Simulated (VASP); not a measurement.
Level of theory: PBE GGA, VASP's PBE PAW potentials (set 64) (plane waves; VASP).

VASP input:

POSCAR:
```
Zn36HO36
1
    4.9323206951    -8.5430314022     0.0000000000
    4.9323206951     8.5430314022     0.0000000000
    0.0000000000     0.0000000000    10.5847754187
Zn O H
36 36 1
Direct
  0.2218560732   0.1101661951   0.2475755712
  0.1104526195   0.2220677813   0.9994813338
  0.2224252686   0.1117104526   0.7509864305
  0.1204957360   0.2270768444   0.5037440603
  0.2220497994   0.4453541677   0.2474876382
  0.1108116330   0.5563406013   0.9995605080
  0.2224179212   0.4441510417   0.7511096018
  0.1101163558   0.5568701311   0.5009103772
  0.2216835714   0.7775680992   0.2511433671
  0.1107381079   0.8882832583   0.9995855570
  0.2230495558   0.7782753179   0.7505273323
  0.1101356411   0.8868142034   0.5009155798
  0.5547708197   0.1120714094   0.2541731821
  0.4448183310   0.2219372789   0.9996507669
  0.5571750972   0.1098899808   0.7530225743
  0.4400496444   0.2267756511   0.5033155361
  0.5566407259   0.4451070786   0.2477238737
  0.4448930766   0.5564292900   0.9994872349
  0.5551678818   0.4443754072   0.7511242441
  0.4400173243   0.5469252914   0.5036077027
  0.5546920401   0.7759714268   0.2542320399
  0.4446167281   0.8891778176   0.0043073941
  0.5571705827   0.7811607567   0.7531162536
  0.4451062582   0.8894278593   0.5010322610
  0.8911726033   0.1124231483   0.2542127928
  0.7777475301   0.2222972616   0.0044282103
  0.8855170134   0.1095441687   0.7532528931
  0.7780587825   0.2221547364   0.5009725602
  0.8892397269   0.4452622604   0.2510629642
  0.7787220900   0.5561457274   0.9995979927
  0.8886081823   0.4438796988   0.7506295260
  0.7799315115   0.5568049258   0.5009362069
  0.8892501114   0.7774227687   0.2511823376
  0.7778725250   0.8891174718   0.0045988892
  0.8885722247   0.7784454246   0.7505333858
  0.7779886922   0.8895228008   0.5009021362
  0.2180829122   0.1027806639   0.4345210480
  0.1111779508   0.2223921627   0.1887822587
  0.2221102903   0.1108738565   0.9406589836
  0.1062868160   0.2198706646   0.6957873670
  0.2181926706   0.4487643986   0.4344457883
  0.1103515589   0.5565638415   0.1883915299
  0.2221865476   0.4448630039   0.9406496861
  0.1112512431   0.5557992051   0.6904719816
  0.2228500175   0.7781634684   0.4402892315
  0.1103620841   0.8873999556   0.1884222104
  0.2236279812   0.7787373366   0.9398590564
  0.1111426141   0.8890024232   0.6905029567
  0.5536772228   0.1137692122   0.4436983770
  0.4447406445   0.2221946490   0.1889237759
  0.5565178637   0.1104901598   0.9424631250
  0.4466637672   0.2201188224   0.6956777996
  0.5638094921   0.4488189951   0.4345910829
  0.4447881770   0.5560513050   0.1888021044
  0.5560600302   0.4447914850   0.9407375378
  0.4468777007   0.5603589033   0.6957098833
  0.5534534167   0.7733588523   0.4437975347
  0.4450419711   0.8892279014   0.1936966029
  0.5565430134   0.7797107547   0.9425428490
  0.4449136372   0.8893754045   0.6906288055
  0.8940924246   0.1138290113   0.4437430991
  0.7776753535   0.2218421697   0.1937717073
  0.8871330636   0.1103662774   0.9425809337
  0.7776758542   0.2221972571   0.6905221080
  0.8888279303   0.4444110388   0.4402568449
  0.7793251344   0.5564186194   0.1884684496
  0.8882736808   0.4432797487   0.9399538777
  0.7780068053   0.5559008130   0.6905959836
  0.8888399127   0.7781418124   0.4403497038
  0.7776964492   0.8893793004   0.1938973682
  0.8883398878   0.7785700815   0.9399366278
  0.7776553639   0.8892380363   0.6904740306
  0.3329457308   0.3335516736   0.5607073737
```

**INCAR**
```
SYSTEM = Zn36HO36
PREC = Normal
ENCUT = 400
EDIFF = 1E-6
NELM = 100
ALGO = Fast
LREAL = Auto
LASPH = .TRUE.
ISMEAR = 0
SIGMA = 0.05
GGA = PE
LMAXMIX = 4
LWAVE = .TRUE.
LCHARG = .FALSE.
NELMIN = 4
ISYM = 0
NELECT = 651.0
ISPIN = 2
NUPDOWN = 1
MAGMOM = 73*0.0137
LORBIT = 11
LHYPERFINE = .TRUE.
```

**KPOINTS**
```
K-points
0
G
  1 1 1
0 0 0
```

POTCAR, in this order: Zn O H (PBE.64 set). Program: vasp_gam. Read from the step before: WAVECAR.

Output of the run:

**OUTCAR**
```
 ion  position               nearest neighbor table
   1  0.222  0.110  0.248-  37 1.98  50 2.00  38 2.00  46 2.00
   2  0.110  0.222  0.999-  63 2.00  43 2.00  39 2.00  38 2.00
   3  0.222  0.112  0.751-  52 2.00  40 2.00  48 2.01  39 2.01
   4  0.120  0.227  0.504-  73 1.91  41 2.04  61 2.04  40 2.04  37 2.04
   5  0.222  0.445  0.247-  41 1.98  54 2.00  38 2.00  42 2.00
   6  0.111  0.556  1.000-  42 2.00  47 2.00  67 2.00  43 2.00
   7  0.222  0.444  0.751-  40 2.00  56 2.01  43 2.01  44 2.01
   8  0.110  0.557  0.501-  41 1.98  45 2.00  65 2.00  44 2.01
   9  0.222  0.778  0.251-  42 2.00  45 2.00  46 2.00  58 2.00
  10  0.111  0.888  1.000-  46 2.00  39 2.00  71 2.00  47 2.00
  11  0.223  0.778  0.751-  60 2.00  47 2.00  44 2.00  48 2.01
  12  0.110  0.887  0.501-  37 1.97  69 2.00  45 2.00  48 2.01
  13  0.555  0.112  0.254-  50 2.00  49 2.01  58 2.01  62 2.01
  14  0.445  0.222  1.000-  51 2.00  39 2.00  55 2.00  50 2.00
  15  0.557  0.110  0.753-  52 1.98  60 2.00  64 2.00  51 2.01
  16  0.440  0.227  0.503-  73 1.93  37 2.04  53 2.04  49 2.04  52 2.04
  17  0.557  0.445  0.248-  53 1.98  54 2.00  66 2.00  50 2.00
  18  0.445  0.556  0.999-  59 2.00  43 2.00  55 2.00  54 2.00
  19  0.555  0.444  0.751-  52 2.00  56 2.00  55 2.01  68 2.01
  20  0.440  0.547  0.504-  73 1.92  57 2.04  41 2.04  53 2.04  56 2.04
  21  0.555  0.776  0.254-  54 2.00  57 2.01  58 2.01  70 2.01
  22  0.445  0.889  0.004-  51 2.00  59 2.00  58 2.00  47 2.01
  23  0.557  0.781  0.753-  56 1.98  60 2.00  72 2.00  59 2.01
  24  0.445  0.889  0.501-  45 2.00  60 2.01  49 2.01  57 2.01
...
```

OSZICAR:
```
       N       E                     dE             d eps       ncg     rms          rms(c)
DAV:   1    -0.317904643270E+03   -0.31790E+03   -0.17763E-05  1880   0.435E-02    0.720E-03
RMM:   2    -0.317904643012E+03    0.25817E-06   -0.82463E-06  1748   0.788E-03    0.304E-03
RMM:   3    -0.317904643015E+03   -0.29686E-08   -0.10695E-06  1149   0.246E-03    0.165E-03
RMM:   4    -0.317904642979E+03    0.36394E-07   -0.29792E-07  1069   0.124E-03
   1 F= -.31790464E+03 E0= -.31790464E+03  d E =-.160290E-11  mag=     1.0000
```

**OUTCAR**
```
------------------------ aborting loop because EDIFF is reached ----------------------------------------
  FORCE on cell =-STRESS in cart. coord.  units (eV):
  Direction    XX          YY          ZZ          XY          YZ          ZX
  --------------------------------------------------------------------------------------
  Total       -0.9289970     -0.4710707     -1.6305645      0.0547034     -0.0060062     -0.0007295
  in kB       -1.6685912     -0.8461000     -2.9286915      0.0982539     -0.0107879     -0.0013103
  external PRESSURE =      -1.8144609 kB  Pullay stress =       0.0000000 kB
  volume of cell :      892.02
      direct lattice vectors                 reciprocal lattice vectors
     4.932320695 -8.543031402  0.000000000     0.101372159 -0.058527234  0.000000000
     4.932320695  8.543031402  0.000000000     0.101372159  0.058527234  0.000000000
     0.000000000  0.000000000 10.584775419     0.000000000  0.000000000  0.094475316
 POSITION                                       TOTAL-FORCE (eV/Angst)
 -----------------------------------------------------------------------------------
      1.63764     -0.95417      2.62053        -0.001048      0.005237     -0.003133
      1.64010      0.95353     10.57929         0.005440     -0.004735      0.013709
      1.64806     -0.94584      7.94902         0.012623      0.002408      0.006475
      1.71434      0.91053      5.33202         0.001748     -0.003984     -0.020576
      3.29185      1.90770      2.61960        -0.015433      0.001247      0.001587
      3.29061      3.80617     10.58012        -0.003877     -0.007811     -0.001740
      3.28773      1.89427      7.95033         0.013690     -0.016254     -0.011583
      3.28979      3.81663      5.30202        -0.000694     -0.019208      0.002525
      4.92863      4.74894      2.65830         0.001297      0.003416      0.001525
      4.92749      6.64259     10.58039         0.002961     -0.000106      0.002034
      4.93886      4.74331      7.94416        -0.004832      0.011440      0.014233
      4.91728      6.63519      5.30208         0.008365      0.001048      0.010631
      3.28908     -3.78199      2.69037         0.001183     -0.003271      0.002693
      3.28865     -1.90408     10.58108         0.005385      0.011409      0.010335
      3.29018     -3.82117      7.97057        -0.001867      0.004139      0.002979
      3.28900     -1.82201      5.32748         0.002600      0.009157      0.004079
      4.94094     -0.95284      2.62210        -0.005097     -0.001994     -0.010813
      4.93884      0.95286     10.57935         0.002882     -0.002882      0.012060
      4.93007     -0.94650      7.95048        -0.011689      0.006003     -0.006827
      4.86792      0.91332      5.33057        -0.003957     -0.005284     -0.012941
      6.56326      1.89040      2.69099         0.012873      0.004714      0.004377
      6.57870      3.79790      0.04559        -0.008660      0.000442     -0.012872
      6.60108      1.91356      7.97157        -0.005720     -0.010489      0.000852
      6.58235      3.79585      5.30331         0.001400     -0.004637      0.005560
      4.95006     -6.65288      2.69079        -0.006175     -0.000556      0.003466
      4.93254     -4.74523      0.04687         0.008438      0.002869     -0.013260
      4.90796     -6.62916      7.97301         0.009839     -0.002640     -0.005338
      4.93337     -4.74911      5.30268        -0.009663      0.004754      0.008770
      6.58219     -3.79291      2.65745        -0.003178     -0.009526      0.010138
      6.58400     -1.90148     10.58052        -0.003272      0.005428     -0.000237
      6.57226     -3.79933      7.94524         0.014063      0.006874      0.014448
      6.59321     -1.90618      5.30230        -0.010858      0.005761      0.014496
      8.22057     -0.95534      2.65871         0.007328      0.006420      0.002574
      8.22213      0.95037      0.04868        -0.005569     -0.007855     -0.018571
      8.22227     -0.94082      7.94423        -0.002806     -0.016247      0.017870
      8.22470      0.95284      5.30194        -0.010322      0.010015      0.010684
      1.58260     -0.98503      4.59931         0.006240      0.000488     -0.005493
      1.64527      0.95011      1.99822        -0.008935      0.006492     -0.000878
      1.64238     -0.95030      9.95666         0.007747      0.008827     -0.013606
      1.60871      0.97035      7.36475        -0.002833      0.004020      0.004187
      3.28965      1.96978      4.59851         0.005994      0.014450     -0.008131
      3.28944      3.81201      1.99408        -0.001249     -0.009453     -0.007287
      3.29010      1.90233      9.95657        -0.005245      0.002708     -0.007721
      3.29011      3.79779      7.30849        -0.007629     -0.009868      0.010827
      4.93732      4.74406      4.66036         0.008450     -0.000778      0.005506
      4.92128      6.63826      1.99441        -0.003427      0.000032     -0.004028
      4.94399      4.74232      9.94820        -0.009635      0.001017      0.003482
      4.93304      6.64528      7.30882         0.005765      0.001551      0.005917
      3.29206     -3.75815      4.69645        -0.006019      0.005075      0.007125
      3.28954     -1.90122      1.99972         0.002286     -0.005835      0.001633
      3.28990     -3.81043      9.97576        -0.000865      0.011800      0.001609
      3.28879     -1.93538      7.36359         0.005612      0.000519     -0.017916
      4.99461     -0.98237      4.60005         0.005215     -0.005739      0.002094
      4.93646      0.95052      1.99843         0.007540      0.003306     -0.003134
      4.93652     -0.95057      9.95750        -0.009930      0.002032     -0.012710
      4.96801      0.96947      7.36393         0.001467      0.006982      0.002947
      6.54426      1.87866      4.69750        -0.003997      0.002849      0.002494
      6.58105      3.79469      2.05024         0.009374     -0.003490     -0.011264
      6.59083      1.90653      9.97660        -0.003798     -0.007956      0.000993
      6.58114      3.79705      7.31015        -0.014389      0.007743     -0.004373
      4.97139     -6.66581      4.69692         0.007615      0.006205      0.004505
      4.92994     -4.74850      2.05103        -0.006727     -0.004002     -0.011761
      4.91999     -6.63594      9.97701         0.011455     -0.010220      0.004181
      4.93169     -4.74547      7.30902         0.009286      0.000804      0.003702
      6.57596     -3.79667      4.66002        -0.008004     -0.007755      0.003488
      6.58832     -1.90430      1.99490         0.006020      0.001207     -0.009322
      6.56765     -3.80160      9.94920         0.013580      0.000167      0.002992
      6.57926     -1.89746      7.30980        -0.015781      0.002152      0.001054
      8.22209     -0.94570      4.66100        -0.003600      0.002705      0.000805
      8.22255      0.95411      2.05236         0.000578      0.008248     -0.009802
      8.22173     -0.93777      9.94902        -0.000118     -0.004098      0.001525
      8.22165      0.95325      7.30851        -0.001395     -0.009011      0.002068
      3.28738      0.00518      5.93496         0.001956     -0.008477     -0.005916
 -----------------------------------------------------------------------------------
    total drift:                               -0.021302     -0.012841      0.041739
  FREE ENERGIE OF THE ION-ELECTRON SYSTEM (eV)
  ---------------------------------------------------
  free  energy   TOTEN  =      -317.9046429785 eV

  energy  without entropy=     -317.9046429785  energy(sigma->0) =     -317.90464298

 total charge

# of ion       s       p       d       tot
------------------------------------------
    1        0.459   0.465   9.894  10.818
    2        0.457   0.459   9.893  10.809
    3        0.455   0.457   9.891  10.802
    4        0.451   0.448   9.876  10.774
    5        0.459   0.465   9.894  10.818
    6        0.458   0.460   9.893  10.811
    7        0.454   0.456   9.891  10.801
    8        0.462   0.470   9.896  10.828
    9        0.457   0.459   9.893  10.810
   10        0.458   0.461   9.893  10.812
   11        0.457   0.458   9.893  10.808
...
```
(Selected blocks of OUTCAR.)

At this cut-off the stress carries a Pulay error, which pulls relaxed volumes low. The cell is charged, with a uniform compensating background.  The supercell is sampled at Γ alone, which is coarse: total energies, pressure and levels can be off, energies of defects by several tenths of an eV.

The cell is a supercell with a defect, built from ZnO (wurtzite): H_i, charge -2. This charge is hypothetical: interstitial hydrogen is a donor in ZnO, and its 1s level holds at most two electrons, so the unpaired electron here sits in a state derived from the conduction band, not in a true defect level.
